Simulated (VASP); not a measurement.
A convergence study with VASP on InAs (zinc blende): one setting is varied, all else stays as given below, so the limit is that of these other settings.

```
CELL_PARAMETERS angstrom
      0.00000     3.03000     3.03000
      3.03000     0.00000     3.03000
      3.03000     3.03000     0.00000
ATOMIC_POSITIONS crystal
  In 0.00000 0.00000 0.00000
  As 0.25000 0.25000 0.25000
```

Method: LDA (Ceperley-Alder, Perdew-Zunger), VASP's LDA PAW potentials (set 64) (plane waves; VASP). The tightest run used: 550 eV cut-off, 17×17×17 Γ-centred mesh, tetrahedra with Blöchl corrections, potentials In_d As.

Q: The settings run are 3×3×3 mesh; 4×4×4 mesh; 5×5×5 mesh; 6×6×6 mesh; 7×7×7 mesh; 8×8×8 mesh; 9×9×9 mesh; 10×10×10 mesh; 11×11×11 mesh; 12×12×12 mesh; 13×13×13 mesh; 14×14×14 mesh; 15×15×15 mesh; 16×16×16 mesh; 17×17×17 mesh. From which on does the energy per atom stay within 0.01 eV/atom of the tightest run?

A: From 7×7×7 mesh on: it is off by 0.0046 there and by no more than 0.01 in any finer run, while 6×6×6 mesh is off by 0.0104.
| setting | E (eV/atom) | pressure (GPa) | irreducible k-points | difference judged (eV/atom) |
|---|---|---|---|---|
| 3×3×3 mesh | -4.2766 | 0.93 | 4 | 0.2375 |
| 4×4×4 mesh | -4.4417 | -0.29 | 8 | 0.0724 |
| 5×5×5 mesh | -4.4883 | -0.64 | 10 | 0.0258 |
| 6×6×6 mesh | -4.5037 | -0.76 | 16 | 0.0104 |
| 7×7×7 mesh | -4.5095 | -0.80 | 20 | 0.0046 |
| 8×8×8 mesh | -4.5119 | -0.82 | 29 | 0.0022 |
| 9×9×9 mesh | -4.5130 | -0.82 | 35 | 0.0011 |
| 10×10×10 mesh | -4.5135 | -0.84 | 47 | 0.0006 |
| 11×11×11 mesh | -4.5138 | -0.83 | 56 | 0.0003 |
| 12×12×12 mesh | -4.5139 | -0.83 | 72 | 0.0002 |
| 13×13×13 mesh | -4.5140 | -0.83 | 84 | 0.0001 |
| 14×14×14 mesh | -4.5140 | -0.83 | 104 | 0.0001 |
| 15×15×15 mesh | -4.5141 | -0.83 | 120 | 0.0000 |
| 16×16×16 mesh | -4.5141 | -0.83 | 145 | 0.0000 |
| 17×17×17 mesh | -4.5141 | -0.83 | 165 | 0.0000 |

The compound is InAs in the zinc blende structure. The cell was not relaxed at this level.
